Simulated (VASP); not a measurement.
All values below come from rev-vdW-DF2, VASP's PBE PAW potentials (set 64) (plane waves; VASP).

VASP input:

### KPOINTS
```
Automatic mesh
0
gamma
  8 8 8
0 0 0
```

POSCAR:
```
MgSe
1.0
  0.0000000000   2.7300000000   2.7300000000
  2.7300000000   0.0000000000   2.7300000000
  2.7300000000   2.7300000000   0.0000000000
Mg Se
1 1
Direct
  0.0000000000   0.0000000000   0.0000000000
  0.5000000000   0.5000000000   0.5000000000
```

### INCAR
```
# general
SYSTEM   = MgSe
PREC     = Accurate
ENCUT    = 520   # plane-wave cut-off (eV)
LREAL    = .False.
LASPH    = .True.

# electronic loop
EDIFF    = 1E-6
NELM     = 100   # most electronic steps
ALGO     = Normal   # blocked Davidson
LMAXMIX  = 4

# smearing
ISMEAR   = 0   # Gaussian
SIGMA    = 0.05

# functional
GGA      = MK
LUSE_VDW = .True.
AGGAC    = 0.0
PARAM1   = 0.1234568
PARAM2   = 0.7114
ZAB_VDW  = -1.8867

# ions
IBRION   = 2   # conjugate gradients
NSW      = 60
ISIF     = 3   # ions, shape and volume
EDIFFG   = -0.01   # ionic stop

# output
LWAVE    = .False.
LCHARG   = .False.
```

POTCAR, in this order: Mg Se (PBE.64 set). Program: vasp_std.

Output

OUTCAR:
```
 ion  position               nearest neighbor table
   1  0.000  0.000  0.000-   2 2.73   2 2.73   2 2.73   2 2.73   2 2.73   2 2.73
   2  0.500  0.500  0.500-   1 2.73   1 2.73   1 2.73   1 2.73   1 2.73   1 2.73
  LATTYP: Found a face centered cubic cell.
 ALAT       =     5.4600000000
 Subroutine PRICEL returns:
 Original cell was already a primitive cell.
 Subroutine GETGRP returns: Found 48 space group operations
The static configuration has the point symmetry O_h .
The dynamic configuration has the point symmetry O_h .
 Subroutine INISYM returns: Found 48 space group operations
 Subroutine IBZKPT returns following result:
 Found     29 irreducible k-points:

 Following reciprocal coordinates:
            Coordinates               Weight
  0.000000  0.000000  0.000000      1.000000
  0.125000  0.000000  0.000000      8.000000
  0.250000  0.000000  0.000000      8.000000
  0.375000  0.000000  0.000000      8.000000
  0.500000  0.000000  0.000000      4.000000
  0.125000  0.125000  0.000000      6.000000
  0.250000  0.125000  0.000000     24.000000
  0.375000  0.125000  0.000000     24.000000
  0.500000  0.125000  0.000000     24.000000
 -0.375000  0.125000  0.000000     24.000000
 -0.250000  0.125000  0.000000     24.000000
 -0.125000  0.125000  0.000000     12.000000
  0.250000  0.250000  0.000000      6.000000
  0.375000  0.250000  0.000000     24.000000
  0.500000  0.250000  0.000000     24.000000
 -0.375000  0.250000  0.000000     24.000000
 -0.250000  0.250000  0.000000     12.000000
  0.375000  0.375000  0.000000      6.000000
  0.500000  0.375000  0.000000     24.000000
 -0.375000  0.375000  0.000000     12.000000
  0.500000  0.500000  0.000000      3.000000
  0.375000  0.250000  0.125000     24.000000
  0.500000  0.250000  0.125000     48.000000
 -0.375000  0.250000  0.125000     24.000000
  0.500000  0.375000  0.125000     24.000000
 -0.375000  0.375000  0.125000     48.000000
 -0.250000  0.375000  0.125000     24.000000
 -0.375000  0.500000  0.125000     12.000000
 -0.250000  0.500000  0.250000      6.000000
   k-points           NKPTS =     29   k-points in BZ     NKDIM =     29   number of bands    NBANDS=      8
   number of dos      NEDOS =    301   number of ions     NIONS =      2
   total plane-waves  NPLWV =  27000
   dimension x,y,z NGX =    30 NGY =   30 NGZ =   30
   dimension x,y,z NGXF=    60 NGYF=   60 NGZF=   60
   ions per type =               1   1
   PREC   = accura    normal or accurate (medium, high low for compatibility)
   ISTART =      0    job   : 0-new  1-cont  2-samecut
   ICHARG =      2    charge: 1-file 2-atom 10-const
   ISPIN  =      1    spin polarized calculation?
   LNONCOLLINEAR =      F non collinear calculations
   LSORBIT =      F    spin-orbit coupling
   INIWAV =      1    electr: 0-lowe 1-rand  2-diag
   ENCUT  =  520.0 eV  38.22 Ry    6.18 a.u.   7.18  7.18  7.18*2*pi/ulx,y,z
   NELM   =    100;   NELMIN=  2; NELMDL= -5     # of ELM steps
   EDIFF  = 0.1E-05   stopping-criterion for ELM
   LREAL  =      F    real-space projection
   NLSPLINE    = F    spline interpolate recip. space projectors
   LMAXMIX     =    4 max onsite mixed and CHGCAR
   VOSKOWN=      0    Vosko Wilk Nusair interpolation
   EDIFFG = -.1E-01   stopping-criterion for IOM
   NSW    =     60    number of steps for IOM
   NBLOCK =      1;   KBLOCK =     60    inner block; outer block
   IBRION =      2    ionic relax: 0-MD 1-quasi-New 2-CG
   NFREE  =      1    steps in history (QN), initial steepest desc. (CG)
   ISIF   =      3    stress and relaxation
   ISYM   =      2    0-nonsym 1-usesym 2-fastsym
   TEIN   =    0.0    initial temperature
   TEBEG  =    0.0;   TEEND  =   0.0 temperature during run
   SMASS  =  -3.00    Nose mass-parameter (am)
...
```

File OSZICAR:
```
       N       E                     dE             d eps       ncg     rms          rms(c)
DAV:   1     0.243638730984E+02    0.24364E+02   -0.34611E+03   480   0.786E+02
DAV:   2    -0.447527091815E+01   -0.28839E+02   -0.27024E+02   608   0.994E+01
DAV:   3    -0.530129963366E+01   -0.82603E+00   -0.82603E+00   560   0.232E+01
DAV:   4    -0.530415494495E+01   -0.28553E-02   -0.28553E-02   696   0.158E+00
DAV:   5    -0.530415947087E+01   -0.45259E-05   -0.45259E-05   616   0.447E-02    0.292E+00
DAV:   6    -0.502270418845E+01    0.28146E+00   -0.63142E-01   512   0.374E+00    0.181E+00
DAV:   7    -0.498237069844E+01    0.40333E-01   -0.24215E-01   592   0.247E+00    0.930E-01
DAV:   8    -0.498285223842E+01   -0.48154E-03   -0.96706E-03   520   0.794E-01    0.223E-01
DAV:   9    -0.498280347625E+01    0.48762E-04   -0.13081E-04   656   0.868E-02    0.134E-01
DAV:  10    -0.498282326995E+01   -0.19794E-04   -0.20982E-04   592   0.826E-02    0.288E-02
DAV:  11    -0.498281689973E+01    0.63702E-05   -0.28138E-05   544   0.271E-02    0.104E-02
DAV:  12    -0.498281711438E+01   -0.21466E-06   -0.19027E-06   408   0.871E-03
   1 F= -.49828171E+01 E0= -.49828171E+01  d E =-.498282E+01
       N       E                     dE             d eps       ncg     rms          rms(c)
DAV:   1    -0.498633154651E+01   -0.35146E-02   -0.60308E-02   520   0.148E+00    0.287E-01
DAV:   2    -0.498381877954E+01    0.25128E-02   -0.61480E-03   480   0.423E-01    0.972E-02
DAV:   3    -0.498344799118E+01    0.37079E-03   -0.19686E-03   536   0.230E-01    0.532E-02
DAV:   4    -0.498343980871E+01    0.81825E-05   -0.20301E-05   488   0.357E-02    0.304E-02
DAV:   5    -0.498343722515E+01    0.25836E-05   -0.57311E-06   504   0.191E-02    0.623E-03
DAV:   6    -0.498343729586E+01   -0.70710E-07   -0.45006E-08   232   0.208E-03
   2 F= -.49834373E+01 E0= -.49834373E+01  d E =-.620181E-03
       N       E                     dE             d eps       ncg     rms          rms(c)
DAV:   1    -0.498353971765E+01   -0.10249E-03   -0.16473E-03   528   0.246E-01    0.476E-02
DAV:   2    -0.498347119748E+01    0.68520E-04   -0.16770E-04   480   0.696E-02    0.159E-02
DAV:   3    -0.498346151594E+01    0.96815E-05   -0.53842E-05   536   0.382E-02    0.924E-03
DAV:   4    -0.498346139396E+01    0.12198E-06   -0.54573E-07   272   0.594E-03
   3 F= -.49834614E+01 E0= -.49834614E+01  d E =-.644280E-03
```

### OUTCAR
```
------------------------ aborting loop because EDIFF is reached ----------------------------------------
  FORCE on cell =-STRESS in cart. coord.  units (eV):
  Direction    XX          YY          ZZ          XY          YZ          ZX
  --------------------------------------------------------------------------------------
  Total       -0.0002023     -0.0002023     -0.0002023      0.0000000      0.0000000     -0.0000000
  in kB       -0.0078950     -0.0078950     -0.0078950      0.0000000      0.0000000     -0.0000000
  external PRESSURE =      -0.0078950 kB  Pullay stress =       0.0000000 kB
  volume of cell :       41.05
      direct lattice vectors                 reciprocal lattice vectors
     0.000000000  2.738053639  2.738053639    -0.182611470  0.182611470  0.182611470
     2.738053639  0.000000000  2.738053639     0.182611470 -0.182611470  0.182611470
     2.738053639  2.738053639  0.000000000     0.182611470  0.182611470 -0.182611470
 POSITION                                       TOTAL-FORCE (eV/Angst)
 -----------------------------------------------------------------------------------
      0.00000      0.00000      0.00000        -0.000000      0.000000      0.000000
      2.73805      2.73805      2.73805         0.000000     -0.000000     -0.000000
 -----------------------------------------------------------------------------------
    total drift:                               -0.000000     -0.000000      0.000000
  FREE ENERGIE OF THE ION-ELECTRON SYSTEM (eV)
  ---------------------------------------------------
  free  energy   TOTEN  =        -4.9834613940 eV

  energy  without entropy=       -4.9834613940  energy(sigma->0) =       -4.98346139

 reached required accuracy - stopping structural energy minimisation
```
(Selected blocks of OUTCAR.)

File CONTCAR:
```
MgSe
   1.00000000000000
     0.0000000000000000    2.7380536390984891    2.7380536390984891
     2.7380536390984891    0.0000000000000000    2.7380536390984891
     2.7380536390984891    2.7380536390984891    0.0000000000000000
  Mg              Se
     1     1
Direct
     0.0000000000000000    0.0000000000000000    0.0000000000000000
     0.5000000000000000    0.5000000000000000    0.5000000000000000
```

The compound is MgSe in the rock salt structure. This run relaxes it. Symmetry was kept, so distortions that lower it aren't found.
